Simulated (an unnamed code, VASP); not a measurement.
## Cross-check of CsSbO3 (perovskite type (invented)) between VASP and the unnamed code

Aim: how closely do two programs agree when they are given the same cell, functional and k mesh? The cell is generated by rule, not measured, and may not be a known phase. The cell is taken from a series of runs on this material, whose earlier steps may have relaxed, scaled, displaced or heated it; both programs get it as it stands.

Program: the unnamed code. Level of theory: plane waves, with VASP 6.6.1 beside it; PBEsol. Results are calculated unless marked as measured.

## Step 1: The structure

It takes space group Pm-3m (No. 221, cubic). The conventional cell has a = 4.129 Å, b = 4.129 Å, c = 4.129 Å, α = 90.00°, β = 90.00°, γ = 90.00°. Nearest to Cs lie 12 O at 2.92 Å. Nearest to Sb lie 6 O at 2.06 Å. Nearest to O lie 2 Sb at 2.06 Å and 4 Cs at 2.92 Å. Farther neighbours and most contacts between anions are not listed.

## Step 2: VASP: relaxation of cell and atoms, PBEsol

The relaxed volume is the usual yardstick between codes: in a stiff, nearly cubic crystal its relative difference is about their pressure difference at one cell divided by the bulk modulus.

Lines of VASP's logs that name or quote its potential files are left out.

Contents of INCAR:

```
PREC = Accurate ; ENCUT = 600
EDIFF = 1E-7 ; ISMEAR = 0
SIGMA = 0.1 ; LREAL = False
LASPH = True ; NELM = 100
ALGO = Fast ; ISIF = 3
LWAVE = False ; LCHARG = False
GGA = PS ; IBRION = 2
NSW = 100 ; EDIFFG = -0.005
```

Contents of POSCAR:

```
CsSbO3
1.0
    4.1289833053      0.0000000000      0.0000000000
    0.0000000000      4.1289833053      0.0000000000
    0.0000000000      0.0000000000      4.1289833053
Cs Sb O
1 1 3
Direct
    0.0000000000      0.0000000000      0.0000000000
    0.5000000000      0.5000000000      0.5000000000
    0.5000000000      0.5000000000      0.0000000000
    0.5000000000      0.0000000000      0.5000000000
    0.0000000000      0.5000000000      0.5000000000
```

Contents of KPOINTS:

```
Automatic mesh
0
Gamma
  10 10 10
```

The projector-augmented-wave data sets are Cs_sv, Sb and O (PBE family, release 64).

Command:

```sh
> mpirun -np 1 vasp_std > vasp.out
```

Numbers of over 12 decimals in the logs are rounded to 6 here.

What it wrote:

```text
[banner, memory and clock lines left out]
POSCAR found type information on POSCAR CsSbO
 POSCAR found :  3 types and       5 ions
|                                                                             |
|                                                                             |
|     You enforced a specific xc type in the INCAR file but a different       |
|     [... a line on the potential file left out ...]
|     I HOPE YOU KNOW WHAT YOU ARE DOING!                                     |
|                                                                             |

 LDA part: xc-table for (Slater+PW92), standard interpolation
 POSCAR, INCAR and KPOINTS ok, starting setup
 FFT: planning ... GRIDC
 FFT: planning ... GRID_SOFT
 FFT: planning ... GRID
 WAVECAR not read
 entering main loop
N       E                     dE             d eps       ncg     rms          rms(c)
DAV:   1     0.250020470115E+03    0.25002E+03   -0.17458E+04  2240   0.168E+03
DAV:   2    -0.158393716368E+02   -0.26586E+03   -0.25664E+03  3200   0.308E+02
DAV:   3    -0.324076303716E+02   -0.16568E+02   -0.16385E+02  2596   0.919E+01
DAV:   4    -0.326571562422E+02   -0.24953E+00   -0.24893E+00  2684   0.119E+01
DAV:   5    -0.326621539347E+02   -0.49977E-02   -0.49960E-02  2596   0.166E+00    0.136E+01
RMM:   6    -0.278373397709E+02    0.48248E+01   -0.17242E+01  2240   0.240E+01    0.547E+00
RMM:   7    -0.278616194306E+02   -0.24280E-01   -0.20682E+00  2256   0.767E+00    0.290E+00
RMM:   8    -0.277821005567E+02    0.79519E-01   -0.41307E-01  2241   0.474E+00    0.415E-01
RMM:   9    -0.277868736696E+02   -0.47731E-02   -0.95010E-02  2359   0.166E+00    0.509E-01
RMM:  10    -0.277892708317E+02   -0.23972E-02   -0.21143E-02  2262   0.900E-01    0.328E-01
RMM:  11    -0.277879780723E+02    0.12928E-02   -0.10520E-02  2240   0.711E-01    0.883E-02
RMM:  12    -0.277879053886E+02    0.72684E-04   -0.10321E-03  2252   0.231E-01    0.105E-01
RMM:  13    -0.277879112342E+02   -0.58456E-05   -0.28791E-04  2339   0.886E-02    0.678E-02
RMM:  14    -0.277879019187E+02    0.93156E-05   -0.40793E-05  2335   0.388E-02    0.351E-02
RMM:  15    -0.277878915875E+02    0.10331E-04   -0.75256E-05  2240   0.543E-02    0.511E-03
RMM:  16    -0.277878918701E+02   -0.28258E-06   -0.57790E-06  2218   0.147E-02    0.522E-03
RMM:  17    -0.277878918797E+02   -0.95620E-08   -0.16732E-06  2157   0.716E-03    0.200E-03
RMM:  18    -0.277878917417E+02    0.13803E-06   -0.26526E-07  1466   0.345E-03    0.813E-04
RMM:  19    -0.277878916931E+02    0.48550E-07   -0.73960E-08  1332   0.179E-03
   1 F= -.27787892E+02 E0= -.27784017E+02  d E =-.277879E+02
       N       E                     dE             d eps       ncg     rms          rms(c)
DAV:   1    -0.277918946199E+02   -0.40029E-02   -0.91466E-02  2604   0.241E+00    0.457E-01
RMM:   2    -0.277884415279E+02    0.34531E-02   -0.12242E-02  2240   0.760E-01    0.117E-01
RMM:   3    -0.277881359971E+02    0.30553E-03   -0.15494E-03  2243   0.283E-01    0.447E-02
RMM:   4    -0.277880574516E+02    0.78545E-04   -0.48015E-04  2240   0.131E-01    0.155E-02
RMM:   5    -0.277880590918E+02   -0.16402E-05   -0.39224E-05  2302   0.443E-02    0.115E-02
RMM:   6    -0.277880576899E+02    0.14019E-05   -0.79495E-06  2240   0.223E-02    0.348E-03
RMM:   7    -0.277880582224E+02   -0.53248E-06   -0.30855E-06  2280   0.112E-02    0.227E-03
RMM:   8    -0.277880582676E+02   -0.45213E-07   -0.48359E-07  1643   0.440E-03
   2 F= -.27788058E+02 E0= -.27784020E+02  d E =-.166574E-03
       N       E                     dE             d eps       ncg     rms          rms(c)
DAV:   1    -0.277886576691E+02   -0.59945E-03   -0.12324E-02  2572   0.884E-01    0.168E-01
RMM:   2    -0.277881908089E+02    0.46686E-03   -0.16683E-03  2240   0.280E-01    0.430E-02
RMM:   3    -0.277881500493E+02    0.40760E-04   -0.21207E-04  2243   0.105E-01    0.164E-02
RMM:   4    -0.277881406516E+02    0.93977E-05   -0.64766E-05  2240   0.479E-02    0.581E-03
RMM:   5    -0.277881415277E+02   -0.87611E-06   -0.53909E-06  2290   0.163E-02    0.427E-03
RMM:   6    -0.277881422969E+02   -0.76920E-06   -0.10834E-06  2141   0.830E-03    0.138E-03
RMM:   7    -0.277881420682E+02    0.22869E-06   -0.42861E-07  1569   0.425E-03    0.923E-04
RMM:   8    -0.277881420675E+02    0.68621E-09   -0.65923E-08  1303   0.167E-03
   3 F= -.27788142E+02 E0= -.27784169E+02  d E =-.250374E-03
[... lines that VASP prints between these steps are left out, but for these:]
 reached required accuracy - stopping structural energy minimisation
```

Hardware: 1 MPI rank of an x86-64 processor (model not recorded), shared host.

Parts of OUTCAR (step 2):

```text
 ion  position               nearest neighbor table
   1  0.000  0.000  0.000-
   2  0.500  0.500  0.500-   3 2.06   4 2.06   5 2.06   3 2.06   4 2.06   5 2.06
   3  0.500  0.500  0.000-   2 2.06   2 2.06
   4  0.500  0.000  0.500-   2 2.06   2 2.06
   5  0.000  0.500  0.500-   2 2.06   2 2.06

----------------------------------------------------------------------------------------

  volume of cell :      70.3930

  direct lattice vectors                    reciprocal lattice vectors
     4.128983305  0.000000000  0.000000000     0.242190371  0.000000000  0.000000000
     0.000000000  4.128983305  0.000000000     0.000000000  0.242190371  0.000000000
     0.000000000  0.000000000  4.128983305     0.000000000  0.000000000  0.242190371

 Following reciprocal coordinates:
            Coordinates               Weight
  0.000000  0.000000  0.000000      1.000000
  0.100000  0.000000  0.000000      6.000000
  0.200000  0.000000  0.000000      6.000000
  0.300000  0.000000  0.000000      6.000000
  0.400000  0.000000  0.000000      6.000000
  0.500000  0.000000  0.000000      3.000000
  0.100000  0.100000  0.000000     12.000000
  0.200000  0.100000  0.000000     24.000000
  0.300000  0.100000  0.000000     24.000000
  0.400000  0.100000  0.000000     24.000000
  0.500000  0.100000  0.000000     12.000000
  0.200000  0.200000  0.000000     12.000000
  0.300000  0.200000  0.000000     24.000000
  0.400000  0.200000  0.000000     24.000000
  0.500000  0.200000  0.000000     12.000000
  0.300000  0.300000  0.000000     12.000000
  0.400000  0.300000  0.000000     24.000000
  0.500000  0.300000  0.000000     12.000000
  0.400000  0.400000  0.000000     12.000000
  0.500000  0.400000  0.000000     12.000000
  0.500000  0.500000  0.000000      3.000000
  0.100000  0.100000  0.100000      8.000000
[...]
1     -14.0508      2.00000
      2     -13.6728      2.00000
      3     -12.4592      2.00000
      4     -12.0215      2.00000
      5      -4.0273      2.00000
      6      -1.6586      2.00000
      7      -1.2172      2.00000
      8      -1.1768      2.00000
      9      -0.7378      2.00000
     10       0.2470      2.00000
     11       1.7611      2.00000
     12       2.7253      2.00000
     13       2.9486      2.00000
     14       3.1309      2.00000
     15       3.1598      2.00000
     16       3.6573      2.00000
     17       6.8663      0.00000
     18      11.1222      0.00000
     19      12.7907      0.00000
     20      13.2347      0.00000

 k-point    16 :       0.3000    0.3000    0.0000
  band No.  band energies     occupation
      1     -14.3634      2.00000
      2     -13.1794      2.00000
      3     -12.5035      2.00000
      4     -12.1250      2.00000
      5      -4.1713      2.00000
      6      -1.8341      2.00000
      7      -1.6349      2.00000
      8      -0.9964      2.00000
      9      -0.4831      2.00000
     10       0.8297      2.00000
     11       1.7423      2.00000
     12       2.6232      2.00000
     13       2.7431      2.00000
     14       3.1593      2.00000
     15       3.3876      2.00000
     16       3.9838      1.80122
     17       6.0827      0.00000
     18      12.1091      0.00000
     19      12.2510      0.00000
     20      13.2215      0.00000

 k-point    17 :       0.4000    0.3000    0.0000
  band No.  band energies     occupation
      1     -14.0987      2.00000
      2     -13.3237      2.00000
      3     -12.5895      2.00000
      4     -12.2225      2.00000
      5      -4.4516      2.00000
      6      -1.6480      2.00000
      7      -1.5344      2.00000
      8      -1.1893      2.00000
      9      -0.5435      2.00000
     10       1.1189      2.00000
     11       1.6301      2.00000
     12       2.5763      2.00000
     13       2.9268      2.00000
     14       3.0172      2.00000
     15       3.4597      2.00000
     16       3.8954      1.98876
     17       6.9267      0.00000
     18      11.2949      0.00000
     19      12.0509      0.00000
     20      13.1471      0.00000

 k-point    18 :       0.5000    0.3000    0.0000
  band No.  band energies     occupation
      1     -13.9224      2.00000
      2     -13.4729      2.00000
      3     -12.5996      2.00000
      4     -12.2634      2.00000
      5      -4.5459      2.00000
      6      -1.5621      2.00000
      7      -1.3824      2.00000
      8      -1.3804      2.00000
      9      -0.5829      2.00000
     10       1.2025      2.00000
     11       1.5811      2.00000
     12       2.5891      2.00000
     13       2.8102      2.00000
     14       3.2850      2.00000
     15       3.3860      2.00000
     16       3.8122      1.99979
     17       7.4033      0.00000
     18      10.7784      0.00000
     19      12.0127      0.00000
     20      13.1179      0.00000

 [... further k-points ...]

------------------------ aborting loop because EDIFF is reached ----------------------------------------

  FORCE on cell =-STRESS in cart. coord.  units (eV):
  Direction    XX          YY          ZZ          XY          YZ          ZX
  --------------------------------------------------------------------------------------
  augment    -6.87345    -6.87345    -6.87345     0.00000     0.00000    -0.00000
  -------------------------------------------------------------------------------------
  Total        0.0018622      0.0018622      0.0018622      0.0000000      0.0000000     -0.0000000
  in kB        0.0422565      0.0422565      0.0422565      0.0000000      0.0000000     -0.0000000
  external PRESSURE =       0.0422565 kB  Pullay stress =       0.0000000 kB

 VOLUME and BASIS-vectors are now :
 -----------------------------------------------------------------------------
  energy-cutoff  :      600.00
  volume of cell :       70.61
      direct lattice vectors                 reciprocal lattice vectors
     4.133156944  0.000000000  0.000000000     0.241945809 -0.000000000 -0.000000000
     0.000000000  4.133156944 -0.000000000    -0.000000000  0.241945809  0.000000000
     0.000000000  0.000000000  4.133156944    -0.000000000  0.000000000  0.241945809

 POSITION                                       TOTAL-FORCE (eV/Angst)
 -----------------------------------------------------------------------------------
      0.00000      0.00000      0.00000        -0.000000      0.000000      0.000000
      2.06658      2.06658      2.06658        -0.000000      0.000000      0.000000
      2.06658      2.06658     -0.00000        -0.000000      0.000000      0.000000
      2.06658      0.00000      2.06658         0.000000      0.000000      0.000000
      0.00000      2.06658      2.06658         0.000000      0.000000      0.000000
 -----------------------------------------------------------------------------------
    total drift:                                0.000000      0.000000      0.000000

  FREE ENERGIE OF THE ION-ELECTRON SYSTEM (eV)
  ---------------------------------------------------
  free  energy   TOTEN  =       -27.7881420675 eV

  energy  without entropy=      -27.7801951316  energy(sigma->0) =      -27.78416860

 reached required accuracy - stopping structural energy minimisation

[... 6 further parts left out ...]
```

[end of part 1 of 2]

[Lines on the potential files, build, host, timing and source positions are cut from VASP's logs without a mark.]

[Logs are printed without paths, hosts, clocks, repeated set-up lines and the standing remarks that a program may print on its own settings, such as how far it seeks lower states.]

[Hosts, paths, dates, database ids (printed as entryN), source tags and the programs' standing remarks are cut or masked in the printed files.]

[VASP runs that did not converge can be left out without a line of their own.]
